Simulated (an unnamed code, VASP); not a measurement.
**PdPt (Pd-Pt stack, (100) layers) in two plane-wave programs**

One calculation is typed for both programs; each brings its own data sets. How far apart do they land? The cell is taken from a series of runs on this material, whose earlier steps may have relaxed, scaled, displaced or heated it; both programs get it as it stands.

Main program and level: unnamed code; plane waves, with VASP 6.6.1 beside it; PBEsol.

### 1. Starting point

The cell holds 2 atoms: 1 Pd and 1 Pt. Cell: a = 2.603 Å, b = 2.603 Å, c = 27.720 Å, α = 90.0°, β = 90.0°, γ = 90.0°. It derives from PdPt. Vacuum lies along c.

### 2. The unnamed code: zone-centre phonons, PBEsol

The unnamed code runs on its default PAW (the set named soft_2) files.

Second derivatives magnify differences that forces hide, and they need a tight electronic threshold.

File input.yaml:

```yaml
crystal:
  lattice:
    - [2.6028873913, 0.0, 0.0]
    - [0.0, 2.6028873913, 0.0]
    - [0.0, 0.0, 27.7199997952]
  atoms:
    - { symbol: Pd, position: [0.0, 0.0, 0.1970990859] }
    - { symbol: Pt, position: [0.5, 0.5, 0.2704333851] }
  periodic: [true, true, false]
kpoints:
  mp_grid: { grid: [6, 6, 1] }
hamiltonian:
  xc: pbesol
scf:
  occupations: { method: methfessel_paxton, width: 0.2 }
output:
  eigenvalues: true
phonons:
  method: dfpt
  qmesh: [2, 2, 1]
  temperatures: { t_max: 1000, t_step: 50 }
  qpath:
    path: [[0.0, 0.0, 0.0], [0.0, 0.5, 0.0], [0.5, 0.5, 0.0], [0.0, 0.0, 0.0]]
    npoints: 10
```

Launch:

```bash
$ dft run input.yaml --threads 4 --pin off --max-ram 16384MiB --backend cpu --events-out ev --progress --plain --runs-dir out
```

Numbers of over 12 decimals in the logs are rounded to 6 here.

Log:

```text
Engine: dft, aarch64-unknown-linux-gnu
Pseudopotentials: kind: paw
Pseudopotential: Pd, paw, valence charge 18, recommended cutoff 420 eV (normal), Pd.paw
Pseudopotential: Pt, paw, valence charge 18, recommended cutoff 420 eV (normal), Pt.paw
Functional definition: PBEsol
  exchange = pbesol_x
  correlation = pbesol_c
Crystal: 2 atoms, lattice volume = 187.804 Å³
Basis set: ecut = 420 eV, 3697 PW (Γ), exchange–correlation on 36×36×384 points (8 copies of the dense FFT grid, shifted against one another)
Bands: 22, of which v1, the nominal top of the filled ones, is band 18 counted from 1 (17 counted from 0)
Symmetry: 8 space group operations
k-points: 10 of 36
Non-local potential: Pd, projectors of the file, l = 0: 2, l = 1: 2, l = 2: 2, l = 3: 1
Non-local potential: Pt, projectors of the file, l = 0: 3, l = 1: 2, l = 2: 2, l = 3: 1
PAW form: soft (Blöchl's): semilocal exchange-correlation on the pseudo side does not see the compensation charge
PAW frozen core: Pd, regenerated for the run's functional, and the local potential with it (the file was generated under x = pbe(κ = 0.804, μ = 0.219515), c = pbe(β = 0.066725))
PAW frozen core: Pt, regenerated for the run's functional, and the local potential with it (the file was generated under x = pbe(κ = 0.804, μ = 0.219515), c = pbe(β = 0.066725))
PAW one-centre angular grid: Pd, 590 points (default); XC on 64 Gauss nodes
PAW one-centre angular grid: Pt, 590 points (default); XC on 64 Gauss nodes
Initial density: superposition of atomic densities (neutral atoms: chi_scale 0, normalization atom), corrected by the library's trained network
Initial wavefunctions: pseudopotential atomic-orbital guess
Functional: x = pbesol(κ = 0.804, μ = 0.123457), c = pbesol(β = 0.046)
SCF iter   1: F=—  HF=-19288.658037 eV  |F-HF|=—  |Δ(HF+E_count)|=         —  Δρ=1.02e-2  dr2=6.29e-1  ethr=1.77e-3  ⟨swp⟩=13.4  Hψ=1861  notcnv=0
preconditioner: auto → LDOS  [metal: Δε(μ)=0.069 eV  Ē_g=6.963 eV  σ=0.200 eV  W_gap=0.28  n_scr=18 (ndim 8)  ℏωp=12.1 eV  f_vac=0.780  D(μ)=4.87/eV (n_scr^D=18)  β→1.0]
SCF iter   2: F=—  HF=-19288.637322 eV  |F-HF|=—  |Δ(HF+E_count)|=   2.07e-2  S|Δr|=    0.00e0  Δρ=6.84e-3  dr2=1.17e-1  ethr=1.75e-3  ⟨swp⟩=3.3  Hψ=393  notcnv=0  defer=1
SCF iter   3: F=—  HF=-19288.633272 eV  |F-HF|=—  |Δ(HF+E_count)|=   4.05e-3  S|Δr|=    0.00e0  Δρ=2.71e-3  dr2=7.75e-2  ethr=3.24e-4  ⟨swp⟩=3.2  Hψ=413  notcnv=0  defer=1
SCF iter   4: F=—  HF=-19288.628180 eV  |F-HF|=—  |Δ(HF+E_count)|=   5.09e-3  S|Δr|=    0.00e0  Δρ=7.62e-4  dr2=2.55e-3  ethr=2.15e-4  ⟨swp⟩=2.1  Hψ=284  notcnv=0  defer=1
SCF iter   5: F=—  HF=-19288.628809 eV  |F-HF|=—  |Δ(HF+E_count)|=   6.29e-4  S|Δr|=    0.00e0  Δρ=4.93e-4  dr2=4.84e-4  ethr=7.08e-6  ⟨swp⟩=3.3  Hψ=451  notcnv=0  defer=1
SCF iter   6: F=—  HF=-19288.628825 eV  |F-HF|=—  |Δ(HF+E_count)|=   1.61e-5  S|Δr|=    0.00e0  Δρ=8.21e-5  dr2=2.21e-5  ethr=1.34e-6  ⟨swp⟩=3.4  Hψ=437  notcnv=0  defer=1
SCF iter   7: F=—  HF=-19288.628804 eV  |F-HF|=—  |Δ(HF+E_count)|=   2.17e-5  S|Δr|=    0.00e0  Δρ=3.99e-5  dr2=2.97e-6  ethr=6.13e-8  ⟨swp⟩=3.4  Hψ=493  notcnv=0  defer=1
SCF iter   8: F=—  HF=-19288.628808 eV  |F-HF|=—  |Δ(HF+E_count)|=   4.70e-6  S|Δr|=    0.00e0  Δρ=1.67e-5  dr2=1.39e-6  ethr=8.25e-9  ⟨swp⟩=3.2  Hψ=479  notcnv=0
SCF iter   9: F=—  HF=-19288.628809 eV  |F-HF|=—  |Δ(HF+E_count)|=   2.67e-7  S|Δr|=    0.00e0  Δρ=1.05e-5  dr2=4.43e-7  ethr=3.87e-9  ⟨swp⟩=1.9  Hψ=289  notcnv=0
SCF iter  10: F=—  HF=-19288.628809 eV  |F-HF|=—  |Δ(HF+E_count)|=   1.05e-7  S|Δr|=    0.00e0  Δρ=2.51e-6  dr2=2.27e-8  ethr=1.23e-9  ⟨swp⟩=3.1  Hψ=413  notcnv=0
SCF iter  11: F=—  HF=-19288.628809 eV  |F-HF|=—  |Δ(HF+E_count)|=   1.20e-8  S|Δr|=    0.00e0  Δρ=9.54e-7  dr2=1.63e-9  ethr=6.30e-11  ⟨swp⟩=3.2  Hψ=461  notcnv=0
SCF iter  12: F=—  HF=-19288.628809 eV  |F-HF|=—  |Δ(HF+E_count)|=   2.85e-9  S|Δr|=    0.00e0  Δρ=2.21e-7  dr2=9.41e-11  ethr=4.52e-12  ⟨swp⟩=3.9  Hψ=513  notcnv=0
SCF iter  13: F=—  HF=-19288.628809 eV  |F-HF|=—  |Δ(HF+E_count)|=   2.09e-9  S|Δr|=    0.00e0  Δρ=1.14e-7  dr2=2.87e-11  ethr=1.00e-12  ⟨swp⟩=2.7  Hψ=364  notcnv=0
SCF iter  14: F=-19288.628809 eV  HF=-19288.628809 eV  |F-HF|=8.00e-11  |Δ(HF+E_count)|=  5.02e-10  S|Δr|=    0.00e0  Δρ=3.36e-8  dr2=4.07e-12  ethr=1.00e-12  ⟨swp⟩=15.4  Hψ=1708  notcnv=0
SCF 1 converged in 14 iterations: F = -19288.628809 eV  dr2 = 4.07e-12
  greatest PAW one-centre occupation: 1.000 electrons in one spin orbital (limit 2), on the Pt atom at site 1 (counted from 0), in its partial waves of l = 0
phonons: the bands overlap, so this run is a metal and interpolates without the dipole-dipole term. If the crystal is really an insulator or semiconductor, its LO-TO splitting is missing
NSCF: frozen V_eff on 10 k-points
WARN: eigensolver did not converge (k=0): 1 band(s) unlocked after 2 eigensolves, warm-restarted (20 sweeps on the last) at ethr=1.54e-12 eV (storage-precision floor; scheduled 1.00e-12 eV) (lowest unlocked band 21, counted from 0; max residual 1.44e-4 eV among the unlocked bands, 1.44e-4 eV over every band; other slots of this pass that fall short are told together in one closing line; warning suppressed until the next SCF loop or pass starts)
WARN: eigensolver did not converge in 6 slots of this pass, the one above among them; of largest residual over every band (k=2): 1 band(s) unlocked (lowest unlocked band 21, counted from 0; max residual 1.47e-3 eV among the unlocked bands, 1.47e-3 eV over every band); of lowest unlocked band (k=0): band 21
NSCF: frozen V_eff on 16 k-points
DFPT response loops at q = (0, 0, 0) (fractional): preconditioner auto → none (partly filled bands, converged f_vac=0.780); β = 0.50; Broyden in place of MSR1
NSCF: frozen V_eff on 32 k-points
DFPT response loops at q = (0, -0.5, 0) (fractional): mixed as the last ones told, above
NSCF: frozen V_eff on 32 k-points
DFPT response loops at q = (-0.5, -0.5, 0) (fractional): mixed as the last ones told, above
SCF converged after 14 iterations
Stability not checked: this state was not tested for a lower state beside it, because cold or Methfessel-Paxton smearing, or corrected tetrahedra, fill the levels in a way that the test cannot read (fill_not_monotonic; see scf.lower_state_search)
Free energy (F): -19288.628809 eV
Harris-Foulkes:  -19288.628809 eV  (|F-HF|=8.00e-11)
Internal energy: -19288.604998 eV  (E = F + TS)
E sigma→0 (E₀):  -19288.622856 eV
Entropy (-TS):   -0.023811 eV (-11.906 meV/atom)
Fermi energy:    -5.631105 eV
--- Per-component energies (eV) ---
  E_band       = -1232.279011
  E_kinetic    = 1151.861209
  E_local      = -101468.022068  (includes V_loc(G=0)·N_el)
  E_nonlocal   = 423.839033
  E_hartree    = 49896.821984
  E_xc         = -426.170482
  E_vxc        = -511.045720  (∫ρ·V_xc dr)
  E_paw        = -13002.277997  (= ΣΔE_a)
  E_vpaw       = -622.555625  (= ΣTr[D̂ρ^β])
  E_aug_tail   = 0.000393  (compensation charges beyond the density's cutoff)
  E_ewald      = 44134.753426
  E_core_change = 0.589505  (= ΣΔE_core)
  E_smearing   = -0.023811  (= −TS)
  E_closure    = -0.000000  (closes the sum)
  Σ components = -19288.628809   (vs F -19288.628809, Δ=0.00e0)
--- Band table (eV; the first three rows and the last of 10) ---
  k-point 0: bands = [... 14 lower, -7.4432, -6.6723, -5.8570, -5.5503, -5.5503, -5.1102, -4.0252, -0.3130]
  k-point 1: bands = [... 14 lower, -7.3681, -6.7832, -6.4369, -5.6717, -5.6627, -5.3969, -2.2951, 0.3053]
  k-point 2: bands = [... 14 lower, -7.4763, -7.2881, -6.3475, -6.1454, -5.5040, -4.1099, 0.0427, 2.1098]
  k-point 9: bands = [... 14 lower, -6.3140, -6.1106, -4.5726, -3.5356, 0.1530, 0.1530, 4.6444, 4.6444]
--- Phonons (Γ-DFPT): 4 representative perturbations + reference (Σ response iterations 23) ---
  ASR residual: 7.308e-5 → 0.000e0 eV/Å²; symmetrization residual: 2.942e-5 eV/Å²
  ASR residual per site (eV/Å²): 7.31e-5 3.18e-5
  Γ frequencies (cm⁻¹): 0.00 0.00 0.00 94.35 94.35 157.25
--- Phonons (arbitrary-q DFPT): 3 irreducible q on the 2×2×1 mesh ---
  q = [0.0000, 0.0000, 0.0000] (star 1, of the zone-centre solve; hermiticity 9.40e-6, symmetrization 6.54e-12): -0.00 -0.00 0.00 94.35 94.35 157.25
  q = [0.0000, -0.5000, 0.0000] (star 2, 6 solved perturbations on 16 of 36 k-point pairs; hermiticity 4.30e-6, symmetrization 1.67e-9): 52.60 64.53 100.78 110.68 183.39 219.82
  q = [-0.5000, -0.5000, 0.0000] (star 1, 4 solved perturbations in 52 linear systems a pass and spin channel, the states on 16 of 36 k-point pairs; hermiticity 1.30e-5, symmetrization 6.33e-9): 58.58 65.23 99.52 99.52 198.06 198.06
  sum rule: each row above includes the acoustic sum rule's correction from the zone centre's row sums; it moved no ω² by more than (0.43 cm⁻¹)²
  mesh force constants: q→R imaginary residual 1.56e-17; ASR residual 7.308e-5 → 0.000e0 eV/Å²; symmetrization residual 5.329e-15 eV/Å²
  interpolated dispersion: 31 rows × 6 modes
  density of states and harmonic sums: on the 24×24×1 q-mesh, interpolated from the force constants of a 2×2×1 supercell (no non-analytic term)
  largest difference from the sums on the solved wave vectors: F 1.56e-1 eV, S 2.19e-4 and C_V 6.30e-5 eV/K
  zero-point energy: 0.042082 eV/cell   skipped modes (ω ≤ 0): 5, of them read as no rigid motion or as one in doubt: 2 (1.389e-2 modes/cell left out, lowest -4.71 cm⁻¹)   left out of the sums: 3.18e-3 of the cell's modes: C_V's classical limit lies that fraction below 3 k_B per atom; for a crystal, a wire or a layer, F and S can be off by more, and a phonons.interpolated_qmesh denser along its periods is the remedy for the sampling
```

Elapsed: 37 s, on 4 threads of Arm Neoverse V1, shared host; peak memory 0.71 GiB.

(Part 1 of 2 ends here.)

[Lines on the potential files, build, host, timing and source positions are cut from VASP's logs without a mark.]

[Logs are printed without paths, hosts, clocks, repeated set-up lines and the standing remarks that a program may print on its own settings, such as how far it seeks lower states.]

[Hosts, paths, dates, database ids (printed as entryN), source tags and the programs' standing remarks are cut or masked in the printed files.]

[VASP runs that did not converge can be left out without a line of their own.]
